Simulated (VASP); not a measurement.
# YSi2 (P6/mmm) in VASP: notebook

YSi2 is run at these levels: PBEsol; tasks: single point, relaxation of cell and atoms.

All numbers are computed with VASP 6.6.1; they aren't measurements. Logs are shortened: lines on timing, memory, paths and dates and some standing lists are left out, and cuts for length are marked.

**1. The cell of the first run**

Symmetry: P6/mmm, No. 191, hexagonal system. Conventional cell: a = 4.075 Å, b = 4.075 Å, c = 3.883 Å, α = 90.00°, β = 90.00°, γ = 120.00°. Within 4.0 Å of Y (site symmetry 6/mmm) lie 12 Si at 3.05 Å and 2 Y at 3.88 Å. Within 3.1 Å of Si (site symmetry -6m2) lie 3 Si at 2.35 Å and 6 Y at 3.05 Å.

**2. Single point, PBEsol**

The input, INCAR:

```
SYSTEM = YSi2
  ALGO = Normal
  EDIFF = 1E-6
  ENCUT = 520
  GGA = PS
  ISIF = 2
  ISMEAR = 0
  LASPH = .True.
  LCHARG = .False.
  LREAL = .False.
  LWAVE = .False.
  NBANDS = 16
  NELM = 80
  PREC = Accurate
  SIGMA = 0.05
```

The input, KPOINTS:

```
k-points
0
Gamma
  10 10 8
  0 0 0
```

The input, POSCAR:

```
YSi2
1.0
    4.0751285131      0.0000000000      0.0000000000
   -2.0375642566      3.5291648160      0.0000000000
    0.0000000000      0.0000000000      3.8832122622
Y Si
1 2
Direct
    0.0000000000      0.0000000000      0.0000000000
    0.3333333333      0.6666666667      0.5000000000
    0.6666666667      0.3333333333      0.5000000000
```

Potentials or basis: VASP PAW PBE potentials, release 64 (Y_sv, Si).

Launch:

```
$ cat potpaw_PBE.64/Y_sv/POTCAR potpaw_PBE.64/Si/POTCAR > POTCAR
$ mpirun -np 1 vasp_std > vasp.out
```

OUTCAR:

```text
SYSTEM = YSi2
   EDIFF = 1E-6
   ENCUT = 520
   GGA = PS
   ISIF = 2
   ISMEAR = 0
   LASPH = .True.
   LREAL = .False.
   NELM = 80
   PREC = Accurate

 ion  position               nearest neighbor table
   1  0.000  0.000  0.000-   2 3.05   3 3.05   2 3.05   3 3.05   2 3.05   2 3.05   3 3.05   3 3.05
                             3 3.05   3 3.05   2 3.05   2 3.05
   2  0.333  0.667  0.500-   3 2.35   3 2.35   3 2.35   1 3.05   1 3.05   1 3.05   1 3.05   1 3.05
                             1 3.05
   3  0.667  0.333  0.500-   2 2.35   2 2.35   2 2.35   1 3.05   1 3.05   1 3.05   1 3.05   1 3.05
                             1 3.05

  LATTYP: Found a hexagonal cell.
 ALAT       =     4.0751285131
 C/A-ratio  =     0.9529054727

  Lattice vectors:

 A1 = (   4.0751285131,   0.0000000000,   0.0000000000)
 A2 = (  -2.0375642566,   3.5291648160,   0.0000000000)
 A3 = (   0.0000000000,   0.0000000000,   3.8832122622)

Analysis of symmetry for initial positions (statically):
=====================================================================
 Subroutine PRICEL returns:
 Original cell was already a primitive cell.

 Routine SETGRP: Setting up the symmetry group for a
 hexagonal supercell.

 Subroutine GETGRP returns: Found 24 space group operations
 (whereof 24 operations were pure point group operations)
 out of a pool of 24 trial point group operations.

The static configuration has the point symmetry D_6h.

Analysis of symmetry for dynamics (positions and initial velocities):
=====================================================================
 Subroutine PRICEL returns:
 Original cell was already a primitive cell.

 Routine SETGRP: Setting up the symmetry group for a
 hexagonal supercell.

 Subroutine GETGRP returns: Found 24 space group operations
 (whereof 24 operations were pure point group operations)
 out of a pool of 24 trial point group operations.

The dynamic configuration has the point symmetry D_6h.

 Subroutine INISYM returns: Found 24 space group operations
 (whereof 24 operations are pure point group operations),
 and found     1 'primitive' translations

----------------------------------------------------------------------------------------

                                     Primitive cell

  volume of cell :      55.8476

  direct lattice vectors                    reciprocal lattice vectors
     4.075128513  0.000000000  0.000000000     0.245391034  0.141676580  0.000000000
    -2.037564257  3.529164816  0.000000000     0.000000000  0.283353159  0.000000000
     0.000000000  0.000000000  3.883212262     0.000000000  0.000000000  0.257518758

  length of vectors
     4.075128513  4.075128513  3.883212262     0.283353159  0.283353159  0.257518758

  position of ions in fractional coordinates (direct lattice)
     0.000000000  0.000000000  0.000000000
     0.333333333  0.666666667  0.500000000
     0.666666667  0.333333333  0.500000000

  ion indices of the primitive-cell ions
   primitive index   ion index
                 1           1
                 2           2
                 3           3

----------------------------------------------------------------------------------------

 KPOINTS: k-points

Automatic generation of k-mesh.
 Grid dimensions read from file:
 generate k-points for:   10   10    8

 Generating k-lattice:

  Cartesian coordinates                     Fractional coordinates (reciprocal lattice)
     0.024539103  0.014167658  0.000000000     0.100000000  0.000000000  0.000000000
     0.000000000  0.028335316  0.000000000     0.000000000  0.100000000  0.000000000
     0.000000000  0.000000000  0.032189845     0.000000000  0.000000000  0.125000000

  Length of vectors
     0.028335316  0.028335316  0.032189845

  Shift w.r.t. Gamma in fractional coordinates (k-lattice)
     0.000000000  0.000000000  0.000000000

 Subroutine IBZKPT returns following result:
 ===========================================

 Found     70 irreducible k-points:

 Following reciprocal coordinates:
            Coordinates               Weight
  0.000000  0.000000  0.000000      1.000000
  0.100000 -0.000000  0.000000      6.000000
  0.200000 -0.000000  0.000000      6.000000
  0.300000 -0.000000  0.000000      6.000000
  0.400000 -0.000000  0.000000      6.000000
  0.500000 -0.000000  0.000000      3.000000
[... 16 lines left out ...]
  0.300000  0.100000  0.125000     24.000000
  0.400000  0.100000  0.125000     24.000000
 [... further k-points ...]
   k-points           NKPTS =     70   k-points in BZ     NKDIM =     70   number of bands    NBANDS=     16
   number of dos      NEDOS =    301   number of ions     NIONS =      3
   total plane-waves  NPLWV =  27000
   dimension x,y,z NGX =    30 NGY =   30 NGZ =   30
   dimension x,y,z NGXF=    60 NGYF=   60 NGZF=   60
   ions per type =               1   2
   NGX,Y,Z   is equivalent  to a cutoff of  12.24, 12.24, 12.84 a.u.
   NGXF,Y,Z  is equivalent  to a cutoff of  24.48, 24.48, 25.69 a.u.
 SYSTEM =  YSi2
   PREC   = accura    normal or accurate (medium, high low for compatibility)
   ISTART =      0    job   : 0-new  1-cont  2-samecut
   ICHARG =      2    charge: 1-file 2-atom 10-const
   ISPIN  =      1    spin polarized calculation?
   LNONCOLLINEAR =      F non collinear calculations
   LSORBIT =      F    spin-orbit coupling
   LASPH  =      T    aspherical Exc in radial PAW
   ENCUT  =  520.0 eV  38.22 Ry    6.18 a.u.   7.58  7.58  7.22*2*pi/ulx,y,z
   NELM   =     80;   NELMIN=  2; NELMDL= -5     # of ELM steps
   EDIFF  = 0.1E-05   stopping-criterion for ELM
   LREAL  =      F    real-space projection
   EDIFFG = 0.1E-04   stopping-criterion for IOM
   NSW    =      0    number of steps for IOM
   IBRION =     -1    ionic relax: 0-MD 1-quasi-New 2-CG
   NFREE  =      0    steps in history (QN), initial steepest desc. (CG)
   ISIF   =      2    stress and relaxation
   ISYM   =      2    0-nonsym 1-usesym 2-fastsym
   POTIM  = 0.5000    time-step for ionic-motion
   TEBEG  =    0.0;   TEEND  =   0.0 temperature during run
   PSTRESS=    0.0 pullay stress
   NELECT =      19.0000    total number of electrons
   NUPDOWN=      -1.0000    fix difference up-down
   EMIN   =  10.00;   EMAX   =-10.00  energy-range for DOS
   EFERMI =   0.00;   METHOD = LEGACY
   ISMEAR =     0;   SIGMA  =   0.05  broadening in eV -4-tet -1-fermi 0-gaus
   EFERMI_NEDOS =   21; number of points for ismear=-14 and -15
   IALGO  =     38    algorithm
   IMIX   =      4    mixing-type and parameters
     AMIX     =   0.40;   BMIX     =  1.00
     AMIX_MAG =   1.60;   BMIX_MAG =  1.00
  volume/ion in A,a.u.               =      18.62       125.63
  Fermi-wavevector in a.u.,A,eV,Ry     =   1.142855  2.159683 17.770817  1.306118
  Thomas-Fermi vector in A             =   2.279552
   LORBIT       =      0    0 simple, 1 ext, 2 COOP (PROOUT), +10 PAW based schemes
   GGA     = PS    functional components
   LHFCALC =     F    Hartree Fock is set to
   AEXX    =    0.0000 exact exchange contribution
   IVDW    =     0    specifies the selected vdW correction
   LEPSILON=     F    determine dielectric tensor
   LRPA    =     F    only Hartree local field effects (RPA)
 non-spin polarized calculation
 Gauss-broadening in eV      SIGMA  =   0.05
  energy-cutoff  :      520.00
  volume of cell :       55.85
 maximum number of plane-waves:      1527
   NGX = 15   NGY = 15   NGZ = 15

 number of electron      18.9999999 magnetization

 Free energy of the ion-electron system (eV)
  ---------------------------------------------------
  ext. energy  EPLUGINS =         0.00000000
  ---------------------------------------------------
  free energy    TOTEN  =       -20.16554918 eV

  energy without entropy =      -20.16334916  energy(sigma->0) =      -20.16444917

 E-fermi :   7.1804     XC(G=0): -10.7700

 val. band max:        7.1283242950   @ k =   0.2000   0.1000   0.3750
 cond. band min:       7.1817927075   @ k =   0.3000  -0.0000   0.2500
 fundamental gap:      0.0534684125
 Fermi energy:         7.1804213531

 k-point     1 :       0.0000    0.0000    0.0000
  band No.  band energies     occupation
      1     -35.2650      2.00000
      2     -15.2985      2.00000
      3     -15.2985      2.00000
      4     -15.2882      2.00000
      5      -4.9659      2.00000
      6       3.6745      2.00000
[... 8 lines left out ...]
     15      11.1352      0.00000
     16      11.1353      0.00000

 k-point     2 :       0.1000   -0.0000    0.0000
  band No.  band energies     occupation
      1     -35.2641      2.00000
      2     -15.3166      2.00000
      3     -15.3024      2.00000
      4     -15.2857      2.00000
      5      -4.8381      2.00000
      6       2.8694      2.00000
[... 8 lines left out ...]
     15      11.0741      0.00000
     16      11.3709      0.00000

 k-point     3 :       0.2000   -0.0000    0.0000
  band No.  band energies     occupation
      1     -35.2616      2.00000
      2     -15.3636      2.00000
      3     -15.3125      2.00000
      4     -15.2791      2.00000
      5      -4.4646      2.00000
      6       1.5718      2.00000
[... 8 lines left out ...]
     15      10.8407      0.00000
     16      11.8855      0.00000

 k-point     4 :       0.3000   -0.0000    0.0000
  band No.  band energies     occupation
      1     -35.2585      2.00000
      2     -15.4204      2.00000
      3     -15.3251      2.00000
      4     -15.2710      2.00000
      5      -3.8734      2.00000
      6       0.2976      2.00000
[... 8 lines left out ...]
     15      10.9279      0.00000
     16      12.5814      0.00000
[... 324 lines left out ...]
 k-point    22 :       0.2000    0.1000    0.1250
  band No.  band energies     occupation
      1     -35.2582      2.00000
      2     -15.3917      2.00000
      3     -15.3218      2.00000
      4     -15.3044      2.00000
      5      -4.0071      2.00000
      6       0.8950      2.00000
[... 8 lines left out ...]
     15      10.8969      0.00000
     16      11.6123      0.00000

 k-point    23 :       0.3000    0.1000    0.1250
  band No.  band energies     occupation
      1     -35.2554      2.00000
      2     -15.4379      2.00000
      3     -15.3363      2.00000
      4     -15.2958      2.00000
      5      -3.3647      2.00000
      6      -0.2474      2.00000
[... 8 lines left out ...]
     15      11.6313      0.00000
     16      12.4891      0.00000

 k-point    24 :       0.4000    0.1000    0.1250
  band No.  band energies     occupation
      1     -35.2537      2.00000
      2     -15.4660      2.00000
      3     -15.3453      2.00000
      4     -15.2904      2.00000
      5      -2.6471      2.00000
      6      -1.2210      2.00000
[... 8 lines left out ...]
     15      11.7013      0.00000
     16      13.2197      0.00000

 [... further k-points ...]

------------------------ aborting loop because EDIFF is reached ----------------------------------------

  FORCE on cell =-STRESS in cart. coord.  units (eV):
  Direction    XX          YY          ZZ          XY          YZ          ZX
  --------------------------------------------------------------------------------------
  -------------------------------------------------------------------------------------
  Total        0.0261330      0.0261330     -0.0074083     -0.0000000     -0.0000000     -0.0000000
  in kB        0.7497125      0.7497125     -0.2125314     -0.0000000     -0.0000000     -0.0000000
  external PRESSURE =       0.4289645 kB  Pullay stress =       0.0000000 kB

 VOLUME and BASIS-vectors are now :
 -----------------------------------------------------------------------------
  energy-cutoff  :      520.00
  volume of cell :       55.85
      direct lattice vectors                 reciprocal lattice vectors
     4.075128513  0.000000000  0.000000000     0.245391034  0.141676580  0.000000000
    -2.037564257  3.529164816  0.000000000     0.000000000  0.283353159  0.000000000
     0.000000000  0.000000000  3.883212262     0.000000000  0.000000000  0.257518758

 POSITION                                       TOTAL-FORCE (eV/Angst)
 -----------------------------------------------------------------------------------
      0.00000      0.00000      0.00000         0.000000      0.000000      0.000000
     -0.00000      2.35278      1.94161         0.000000     -0.000000      0.000000
      2.03756      1.17639      1.94161        -0.000000      0.000000     -0.000000
 -----------------------------------------------------------------------------------
    total drift:                                0.000000     -0.000000      0.000000

  FREE ENERGIE OF THE ION-ELECTRON SYSTEM (eV)
  ---------------------------------------------------
  free  energy   TOTEN  =       -20.1655491840 eV

  energy  without entropy=      -20.1633491601  energy(sigma->0) =      -20.16444917
```

Wall time 24 s (1 thread of Intel Xeon 6975P-C (Granite Rapids), shared host); peak memory 0.22 GiB.

Results:

```
Free energy : -20.1655 eV
Pressure    : 0.0 GPa
```

Levels at points of the mesh, in eV from the Fermi level:
| k point | band 5 | band 6 | band 7 | band 8 | band 9 | band 10 | band 11 | band 12 | band 13 | band 14 |
| --- | --- | --- | --- | --- | --- | --- | --- | --- | --- | --- |
| (0.00, 0.00, 0.00) | -12.15 | -3.51 | -3.51 | -1.96 | -1.42 | -1.29 | 1.05 | 1.05 | 2.63 | 2.63 |
| (0.50, 0.00, 0.00) | -9.69 | -8.78 | -3.92 | -2.71 | -2.26 | 1.13 | 1.65 | 2.83 | 2.87 | 3.22 |
| (0.00, 0.00, 0.50) | -10.99 | -6.11 | -2.50 | -2.50 | -1.25 | -1.25 | -0.09 | 0.52 | 0.52 | 2.39 |
| (0.50, 0.00, 0.50) | -9.85 | -7.64 | -4.55 | -3.44 | -3.27 | -0.27 | 3.55 | 3.61 | 4.06 | 4.19 |

Caveat: the PAW data sets were made with another functional, which shifts forces and pressure a little.

**3. Relaxation of cell and atoms, PBEsol**

This run uses another cell than the first one, of 17.71 Å³/atom, 0.951 times its volume.

The input, INCAR:

```
  PREC = Accurate
  ENCUT = 600
  EDIFF = 1E-7
  ISMEAR = 0
  SIGMA = 0.05
  LREAL = F
  LASPH = T
  NELM = 60
  ALGO = Normal
  ISIF = 3
  LWAVE = F
  LCHARG = F
  GGA = PS
  IBRION = 2
  NSW = 80
  EDIFFG = -0.01
```

The input, KPOINTS:

```
regular mesh
0
Gamma
  10 10 8
```

The input, POSCAR:

```
YSi2
1.0
    3.8405658733      0.0000000000      0.0000000000
   -1.9202829367      3.3260276112      0.0000000000
    0.0000000000      0.0000000000      4.1584190290
Y Si
1 2
Direct
    0.0000000000      0.0000000000      0.0000000000
    0.3333333333      0.6666666667      0.5000000000
    0.6666666667      0.3333333333      0.5000000000
```

Potentials or basis: VASP PAW PBE potentials, release 64 (Y_sv, Si).

Launch:

```
$ cat potpaw_PBE.64/Y_sv/POTCAR potpaw_PBE.64/Si/POTCAR > POTCAR
$ mpirun -np 1 vasp_std > vasp.out
```

Run time: 3.1 min. Hardware: 1 thread of Intel Xeon 6975P-C (Granite Rapids), shared host; peak memory 0.25 GiB.

It converged, with:

```
Free energy                            : -20.1655 eV
Relaxed volume                         : 18.62 Å³/atom
Relaxed cell                           : a = 4.077 Å, b = 4.077 Å, c = 3.880 Å, α = 90.00°, β = 90.00°, γ = 120.00°
Space group after relaxing (to 0.05 Å) : P6/mmm (No. 191)
Energy gained by relaxing              : 91.3 meV/atom
Ionic steps                            : 11
Pressure after relaxing                : 0.0 GPa
```

Step by step:
| step | energy change (eV) | largest force (eV/Å) | pressure (GPa) | volume (Å³) |
| --- | --- | --- | --- | --- |
| 1 | 0.0000 | 0.0000 | 7.97 | 53.12 |
| 2 | -0.1877 | 0.0000 | -5.30 | 60.03 |
| 3 | -0.2091 | 0.0000 | -2.36 | 57.95 |
| 4 | -0.2094 | 0.0000 | -2.61 | 58.13 |
| 5 | -0.2682 | 0.0000 | -0.74 | 56.49 |
| 6 | -0.2729 | 0.0000 | -0.18 | 56.05 |
| 7 | -0.2694 | 0.0000 | 1.04 | 55.16 |
| 8 | -0.2738 | 0.0000 | 0.17 | 55.79 |
| 9 | -0.2738 | 0.0000 | 0.23 | 55.74 |
| 10 | -0.2739 | 0.0000 | -0.10 | 55.91 |
| 11 | -0.2739 | 0.0000 | 0.02 | 55.85 |

Final structure:
```
Y Si
1.0
     4.07675    0.00000    0.00000
    -2.03838    3.53057    0.00000
     0.00000    0.00000    3.88016
Y Si
1 2
Direct
  0.00000 0.00000 0.00000
  0.33333 0.66667 0.50000
  0.66667 0.33333 0.50000
```

Levels at points of the mesh, in eV from the Fermi level:
| k point | band 7 | band 8 | band 9 | band 10 | band 11 | band 12 |
| --- | --- | --- | --- | --- | --- | --- |
| (0.00, 0.00, 0.00) | -3.51 | -1.95 | -1.42 | -1.30 | 1.04 | 1.04 |
| (0.50, 0.00, 0.00) | -3.92 | -2.72 | -2.25 | 1.14 | 1.65 | 2.82 |
| (0.00, 0.00, 0.50) | -2.50 | -2.50 | -1.25 | -1.25 | -0.10 | 0.51 |
| (0.50, 0.00, 0.50) | -4.55 | -3.45 | -3.27 | -0.27 | 3.55 | 3.60 |

Caveat: the PAW data sets were made with another functional, which shifts forces and pressure a little.
